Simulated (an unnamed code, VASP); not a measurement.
# Al27N26 (V_N): VASP beside the unnamed code

Wanted: the spread between two codes on one cell, functional and k mesh. Of the first pair: The structure shown is the start of the unnamed-code relaxation below; VASP solves that cell, so the two are compared at the walk's first step.

Calculated with the unnamed code; plane waves, with VASP 6.6.1 beside it; r2SCAN.

## (1) Set-up

The cell holds 53 atoms: 27 Al and 26 N. Its edges and angles: a = 9.269 Å, b = 9.269 Å, c = 9.269 Å, α = 60.0°, β = 60.0°, γ = 60.0°. It derives from AlN (AlN (F-43m)). Nearest the centre at fractional (0.417, 0.417, 0.417): Al17 at 1.91 Å, Al15 at 1.91 Å, Al14 at 1.91 Å, Al23 at 1.92 Å, N32 at 3.05 Å, N40 at 3.06 Å, N35 at 3.07 Å, N48 at 3.07 Å. The cell carries charge +1.

Structure file:

```xyz
53
Lattice="0.0000 6.5542 6.5542 6.5542 0.0000 6.5542 6.5542 6.5542 0.0000" Properties=species:S:1:pos:R:3 pbc="T T T"
Al    6.5379    6.5783    0.0407
Al    2.2044    8.6947    6.5414
Al    4.3597   10.8773    6.5702
Al    2.2113    6.5829    8.7077
Al    4.3361    8.7028    8.7299
Al    6.5769    4.4140    2.1845
Al    4.3906    0.0362    4.3968
Al    6.6002    8.7580   10.9190
Al    8.7545   10.8762   10.9230
Al    6.5455    2.2334    8.7318
Al    8.7153    4.3483    8.7003
Al    4.4080    6.5229    2.1787
Al    2.2035    2.2035    4.3271
Al    4.3898    4.3248    4.3596
Al    6.5299    6.5973    4.3623
Al   10.9390    8.7168    6.5963
Al    6.5701    4.3976    6.5923
Al    8.7150    6.5519    6.5103
Al    6.5898    4.3815   10.8906
Al    2.2341    6.5590    4.3632
Al    4.3643    8.7108    4.4104
Al    2.1486    4.3930    6.5289
Al    4.3195    6.5537    6.5541
Al    6.5399    8.7828    6.5349
Al   10.9220   10.8737    8.7413
Al    6.5998    6.5484    8.7585
Al    8.7631    8.7827    8.7392
N     1.0533    1.1155    1.1134
N     3.2785    3.2318    1.1136
N     5.4809    5.4246    1.0650
N     3.3188    1.0721    3.2958
N     5.4383    3.3158    3.2983
N     7.6951    5.4738    3.2773
N     5.4233    1.0650    5.4781
N     7.6608    3.3244    5.4695
N     9.8069    5.4951    5.4336
N     1.0777    3.2391    3.2481
N     3.2735    5.4131    3.2876
N     5.4741    7.6944    3.2846
N     3.2859    3.3064    5.4223
N     7.6744    7.6151    5.4346
N     5.5113    3.2838    7.6497
N     7.6627    5.4178    7.6291
N     9.7984    7.6806    7.6303
N     1.1100    5.4163    5.4726
N     3.2636    7.6947    5.4619
N     5.4529    9.8660    5.4967
N     3.2723    5.4282    7.6099
N     5.4307    7.6744    7.6740
N     7.6427    9.8610    7.6866
N     5.4320    5.4345    9.8607
N     7.6096    7.6710    9.8544
N     9.8183    9.8332    9.8795
```

## (2) the unnamed code: relaxation, r2SCAN

The unnamed code runs on its PAW soft_1 files.

The two programs are compared at the cell with which this relaxation starts, whose forces are those of its first step.

The input, input.yaml:

```yaml
crystal:
  lattice:
    - [0.0, 2.18472995, 2.18472995]
    - [2.18472995, 0.0, 2.18472995]
    - [2.18472995, 2.18472995, 0.0]
  atoms:
    - { symbol: Al, position: [0.0, 0.0, 0.0] }
    - { symbol: "N", position: [0.25, 0.25, 0.25] }
  supercell: [3, 3, 3]
  defects: [{ vacancy: 27 }]
total_charge: 1
basis:
  ecutwfc: 500
  xc_grid: 2
hamiltonian:
  xc: r2scan
  pseudopotentials: { kind: paw, paw: { folder: soft_1 } }
kpoints:
  mp_grid: { grid: [1, 1, 1], shift: [0.25, 0.25, 0.25] }
scf:
  occupations: { method: fixed }
  max_iter: 80
output:
  forces: true
  charged_corrections: { epsilon: 4.64, static_epsilon: 8.51 }
relax:
  f_tol: 0.02
  max_steps: 80
  random_displacement: { amplitude: 0.05, seed: 1737 }
checkpoint:
  write: "../qp1.relax.run"
  compress: false
  write_wavefunctions: true
  write_every: 100000
```

The run is started by

```sh
$ dft run input.yaml --threads 4 --pin off --max-ram 7536MiB --backend cpu --events-out ev --progress --plain --runs-dir out
```

Numbers of over 12 decimals in the logs are rounded to 6 here.

The log of the run:

```text
Engine: dft, x86_64-unknown-linux-gnu
Pseudopotentials: kind: paw
Pseudopotential: Al, paw, valence charge 3, recommended cutoff 500 eV (meta_gga), soft_1/Al.paw
Pseudopotential: N, paw, valence charge 5, recommended cutoff 500 eV (meta_gga), soft_1/N.paw
Functional definition: r2SCAN
  parameter k0 = 0.174
  parameter k1 = 0.065
  parameter a1 = 4.9479
  exchange = r2scan_x(k0 = k0, k1 = k1, a1 = a1)
  correlation = r2scan_c
Crystal: 53 atoms, lattice volume = 563.102 Å³
Basis set: ecut = 500 eV, 14331 PW (Γ), exchange–correlation on 144×144×144 points (8 copies of the dense FFT grid, shifted against one another)
Bands: 158, of which v1, the nominal top of the filled ones, is band 105 counted from 1 (104 counted from 0)
Symmetry: 1 space group operations
k-points: 1
Non-local potential: Al, projectors of the file, l = 0: 2, l = 1: 2, l = 2: 1
Non-local potential: N, projectors of the file, l = 0: 2, l = 1: 2, l = 2: 1
PAW form: soft (Blöchl's): semilocal exchange-correlation on the pseudo side does not see the compensation charge
PAW frozen core: Al, regenerated for the run's functional (the file was generated under x = pbe(κ = 0.804, μ = 0.219515), c = pbe(β = 0.066725))
PAW frozen core: N, regenerated for the run's functional (the file was generated under x = pbe(κ = 0.804, μ = 0.219515), c = pbe(β = 0.066725))
PAW one-centre angular grid: Al, 302 points (default); XC on 160 Gauss nodes
PAW one-centre angular grid: N, 302 points (default); XC on 160 Gauss nodes
Initial density: superposition of atomic densities (chi_scale 0.1, normalization cell, long waves kept (reshape's long-wave potential 0.18 eV rms))
Initial wavefunctions: pseudopotential atomic-orbital guess
Functional: x = r2scan, c = r2scan; τ floored in thin density (d = 2e-4 eV/Å³)
SCF iter   1: F=—  HF=-24715.026825 eV  |F-HF|=—  |Δ(HF+E_count)|=         —  Δρ=1.39e-1  dr2=1.37e2  dr2_τ=1.50e1  ethr=3.10e-3  ⟨swp⟩=5.0  Hψ=512  notcnv=0  defer=49
preconditioner: auto → Resta (q_TF=auto, 2.315 Å⁻¹)  ε∞=3.2  [insulator: Δε(μ)=3.894 eV  Ē_g=15.126 eV  n_scr=112 (ndim 8)  ℏωp=22.7 eV  f_vac=0.000  ε∞_Penn≈3.2]
SCF iter   2: F=—  HF=-24680.949090 eV  |F-HF|=—  |Δ(HF+E_count)|=    3.41e1  Δρ=4.74e-2  dr2=8.49e0  dr2_τ=3.09e0  ethr=3.10e-3  ⟨swp⟩=3.0  Hψ=324  notcnv=0  defer=48
SCF iter   3: F=—  HF=-24683.405116 eV  |F-HF|=—  |Δ(HF+E_count)|=    2.46e0  Δρ=2.46e-2  dr2=2.17e0  dr2_τ=1.15e-1  ethr=3.10e-3  ⟨swp⟩=3.0  Hψ=228  notcnv=0  defer=50
SCF iter   4: F=—  HF=-24683.698809 eV  |F-HF|=—  |Δ(HF+E_count)|=   2.94e-1  Δρ=2.52e-3  dr2=3.07e-2  dr2_τ=4.22e-3  ethr=1.04e-3  ⟨swp⟩=3.0  Hψ=218  notcnv=0  defer=50
SCF iter   5: F=—  HF=-24683.699013 eV  |F-HF|=—  |Δ(HF+E_count)|=   2.04e-4  Δρ=1.12e-3  dr2=6.61e-3  dr2_τ=1.10e-3  ethr=1.46e-5  ⟨swp⟩=2.0  Hψ=218  notcnv=0  defer=51
SCF iter   6: F=—  HF=-24683.698295 eV  |F-HF|=—  |Δ(HF+E_count)|=   7.18e-4  Δρ=2.38e-4  dr2=3.82e-4  dr2_τ=1.73e-5  ethr=3.15e-6  ⟨swp⟩=3.0  Hψ=265  notcnv=0  defer=51
SCF iter   7: F=—  HF=-24683.698404 eV  |F-HF|=—  |Δ(HF+E_count)|=   1.10e-4  Δρ=6.83e-5  dr2=2.43e-5  dr2_τ=3.07e-6  ethr=1.82e-7  ⟨swp⟩=2.0  Hψ=218  notcnv=0  defer=51
SCF iter   8: F=-24683.698402 eV  HF=-24683.698404 eV  |F-HF|=2.11e-6  |Δ(HF+E_count)|=   1.93e-7  Δρ=2.90e-5  dr2=4.71e-6  dr2_τ=5.86e-7  ethr=4.76e-9  ⟨swp⟩=4.0  Hψ=412  notcnv=0
SCF 1 converged in 8 iterations: F = -24683.698402 eV  dr2 = 4.71e-6
  greatest PAW one-centre occupation: 0.802 electrons in one spin orbital (limit 2), on the N atom at site 38 (counted from 0), in its partial waves of l = 0
relax step   1: F+E_penalty+E_count = -24683.69840234 eV  Δ(F+E_penalty+E_count) = +0.000e0 eV  max|allowed force component| = 1.832e0 eV/Å  Δτ_max = 0.0000 Å  (8 SCF iters, dr2 threshold 1.00e-5 eV, accepted)
Initial density: handed on by an earlier stage of this run
Initial wavefunctions: those handed on with the density
iter 1 solved again at ethr=1.44e-4 eV; its pass at ethr=3.10e-3 eV (dr2=3.02e-1 eV) is discarded
SCF iter   1: F=—  HF=-24684.997899 eV  |F-HF|=—  |Δ(HF+E_count)|=         —  Δρ=5.91e-3  dr2=3.03e-1  dr2_τ=6.54e-1  ethr=1.44e-4  ⟨swp⟩=1.0  Hψ=543  notcnv=0  defer=49
preconditioner: auto → Resta (q_TF=auto, 2.315 Å⁻¹)  ε∞=3.7  [insulator: Δε(μ)=4.102 eV  Ē_g=13.882 eV  n_scr=112 (ndim 8)  ℏωp=22.7 eV  f_vac=0.000  ε∞_Penn≈3.7]
SCF iter   2: F=—  HF=-24684.934203 eV  |F-HF|=—  |Δ(HF+E_count)|=   6.37e-2  Δρ=2.91e-3  dr2=7.09e-2  dr2_τ=1.83e-3  ethr=1.44e-4  ⟨swp⟩=3.0  Hψ=213  notcnv=0  defer=51
SCF iter   3: F=—  HF=-24684.919589 eV  |F-HF|=—  |Δ(HF+E_count)|=   1.46e-2  Δρ=1.03e-3  dr2=6.02e-3  dr2_τ=1.17e-3  ethr=3.38e-5  ⟨swp⟩=3.0  Hψ=251  notcnv=0  defer=51
SCF iter   4: F=—  HF=-24684.919106 eV  |F-HF|=—  |Δ(HF+E_count)|=   4.83e-4  Δρ=3.11e-4  dr2=6.18e-4  dr2_τ=2.78e-5  ethr=2.87e-6  ⟨swp⟩=2.0  Hψ=210  notcnv=0  defer=51
[...]
atom  14  N     -0.00036272    -0.00319780    -0.00010016
  atom  15  Al    -0.00100277     0.00199254    -0.00287401
  atom  16  N     -0.00180489     0.00126603     0.00106596
  atom  17  Al     0.00279164    -0.00102130    -0.00136503
  atom  18  N     -0.00153489    -0.00105997     0.00049590
  atom  19  Al     0.00094744     0.00103834     0.00153683
  atom  20  N      0.00086024    -0.00237469     0.00089017
  atom  21  Al    -0.00020819     0.00076050    -0.00290771
  atom  22  N      0.00223837    -0.00053216     0.00393785
  atom  23  Al    -0.00063547    -0.00168664    -0.00090287
  atom  24  N     -0.00080492     0.00042664     0.00180118
  atom  25  Al    -0.00148069     0.00158440     0.00007653
  atom  26  N      0.00102681    -0.00012345     0.00077577
  atom  27  Al     0.00222766     0.00426027     0.00207711
  atom  28  Al     0.00074229    -0.00223940    -0.00271962
  atom  29  N     -0.00161321    -0.00055851     0.00108414
  atom  30  Al    -0.00052137     0.00264119    -0.00137311
  atom  31  N     -0.00146545     0.00147465     0.00037921
  atom  32  Al     0.00126477    -0.00335554    -0.00311381
  atom  33  N     -0.00138107    -0.00046266     0.00276747
  atom  34  Al     0.00027180     0.00008318    -0.00325941
  atom  35  N     -0.00136249    -0.00101941     0.00169190
  atom  36  Al     0.00187021     0.00450585     0.00076048
  atom  37  N     -0.00059409    -0.00214762    -0.00033915
[...]
atom  46  Al     0.00133294     0.00107782    -0.00222383
  atom  47  N     -0.00159216    -0.00117353     0.00044317
  atom  48  Al     0.00448328     0.00092448     0.00076115
  atom  49  N     -0.00229896    -0.00216823    -0.00072941
  atom  50  Al     0.00220371     0.00038175    -0.00063093
  atom  51  N     -0.00109675    -0.00166763     0.00138162
  atom  52  Al     0.00158260     0.00109280    -0.00327683
  atom  53  N     -0.00377457    -0.00090866     0.00058100
  max |Σ_I F_I| component: 6.10e-3 eV/Å
--- Charged-cell corrections in eV (Makov–Payne, q = +1.000 e, ε = 8.510) ---
  F (periodic)     = -24685.342980  (uncorrected; the corrections below are reported, never added to it)
  E_corr1          = +0.295917  (monopole, q²α_M/2εL)
  F Makov-Payne    = -24685.047064  (F + E_corr1; no measured alignment; for a localised charge, not one spread in a band: unchecked)
  no potential alignment in this run, which stands beside a crystal: run the host's input off dft write-host-input, and read the two finished runs by dft place-levels (neither reads a slab, a wire or a sheet, whose cell leaves a vacuum)
--- Band table (eV) ---
  k-point 0: bands = [... 101 lower, 6.3054, 6.5418, 6.5422, 6.9184, 11.0160, 11.4707, 11.4719, 11.7367, ... 49 higher]
--- Relaxed structure (6 steps of the walk, 5 accepted, 0 SCFs on fresh bases) ---
  F+E_penalty+E_count = -24685.34298028 eV   max|allowed force component| = 4.591e-3 eV/Å
  atoms:
    - { symbol: Al, position: [-0.000258378, -0.000183801, -9.401680995645996e-5] }
    - { symbol: N, position: [0.083455, 0.083563, 0.083646] }
    - { symbol: Al, position: [0.000683474, 0.000754185, 0.332763] }
    - { symbol: N, position: [0.083508, 0.083620, 0.416983] }
    - { symbol: Al, position: [-0.000240452, -0.000178302, 0.667316] }
    - { symbol: N, position: [0.083546, 0.083584, 0.750272] }
    - { symbol: Al, position: [0.000657761, 0.332683, 0.000864402] }
    - { symbol: N, position: [0.083508, 0.416901, 0.083719] }
    - { symbol: Al, position: [0.000358417, 0.332967, 0.333061] }
    - { symbol: N, position: [0.083880, 0.417085, 0.417205] }
    - { symbol: Al, position: [-0.00068644, 0.332438, 0.667407] }
    - { symbol: N, position: [0.083568, 0.417384, 0.749165] }
    - { symbol: Al, position: [-0.000280498, 0.667254, -0.000101927] }
    - { symbol: N, position: [0.083535, 0.750163, 0.083692] }
    - { symbol: Al, position: [-0.000704193, 0.667301, 0.332527] }
    - { symbol: N, position: [0.083554, 0.749067, 0.417466] }
    - { symbol: Al, position: [-0.000793392, 0.667514, 0.667596] }
    - { symbol: N, position: [0.083544, 0.750160, 0.750249] }
    - { symbol: Al, position: [0.332580, 0.000752211, 0.000841619] }
    - { symbol: N, position: [0.416798, 0.083606, 0.083704] }
    - { symbol: Al, position: [0.332866, 0.000473775, 0.333026] }
    - { symbol: N, position: [0.417031, 0.083904, 0.417195] }
    - { symbol: Al, position: [0.332405, -0.000657274, 0.667383] }
    - { symbol: N, position: [0.417313, 0.083619, 0.749155] }
    - { symbol: Al, position: [0.332843, 0.332962, 0.000561103] }
    - { symbol: N, position: [0.417031, 0.417087, 0.084029] }
    - { symbol: Al, position: [0.330230, 0.330285, 0.330383] }
    - { symbol: Al, position: [0.330555, 0.330586, 0.675471] }
    - { symbol: N, position: [0.417108, 0.417188, 0.749493] }
    - { symbol: Al, position: [0.332378, 0.667292, -0.000570658] }
    - { symbol: N, position: [0.417293, 0.749070, 0.083704] }
    - { symbol: Al, position: [0.330552, 0.675364, 0.330670] }
    - { symbol: N, position: [0.417093, 0.749383, 0.417282] }
    - { symbol: Al, position: [0.332474, 0.667398, 0.667465] }
    - { symbol: N, position: [0.416899, 0.750142, 0.750248] }
    - { symbol: Al, position: [0.667132, -0.000163321, -0.000112774] }
    - { symbol: N, position: [0.750106, 0.083593, 0.083689] }
    - { symbol: Al, position: [0.667240, -0.000635922, 0.332530] }
    - { symbol: N, position: [0.748943, 0.083665, 0.417476] }
    - { symbol: Al, position: [0.667477, -0.000751884, 0.667586] }
    - { symbol: N, position: [0.750087, 0.083614, 0.750253] }
    - { symbol: Al, position: [0.667232, 0.332448, -0.000548995] }
    - { symbol: N, position: [0.748950, 0.417401, 0.083751] }
    - { symbol: Al, position: [0.675221, 0.330633, 0.330715] }
    - { symbol: N, position: [0.749274, 0.417206, 0.417289] }
    - { symbol: Al, position: [0.667322, 0.332545, 0.667473] }
    - { symbol: N, position: [0.750103, 0.416951, 0.750257] }
    - { symbol: Al, position: [0.667447, 0.667521, -0.000693662] }
    - { symbol: N, position: [0.750064, 0.750173, 0.083698] }
    - { symbol: Al, position: [0.667308, 0.667399, 0.332601] }
    - { symbol: N, position: [0.750093, 0.750151, 0.417037] }
    - { symbol: Al, position: [0.666641, 0.666686, 0.666740] }
    - { symbol: N, position: [0.750141, 0.750210, 0.750284] }
```

It took 66 s on 4 threads of Intel Xeon Platinum 8259CL at 2.50GHz (Skylake/Cascade Lake), shared host; peak memory 1.2 GiB.

Reading the cycles: dr2 is the Hartree energy of the density residual (eV), the measure of convergence; HF is the Harris–Foulkes estimate of the energy, which meets the free energy F at convergence.

(Part 1 of 3 ends here.)

[Lines on the potential files, build, host, timing and source positions are cut from VASP's logs without a mark.]

[Logs are printed without paths, hosts, clocks, repeated set-up lines and the standing remarks that a program may print on its own settings, such as how far it seeks lower states.]

[Hosts, paths, dates, database ids (printed as entryN), source tags and the programs' standing remarks are cut or masked in the printed files.]

[VASP runs that did not converge can be left out without a line of their own.]
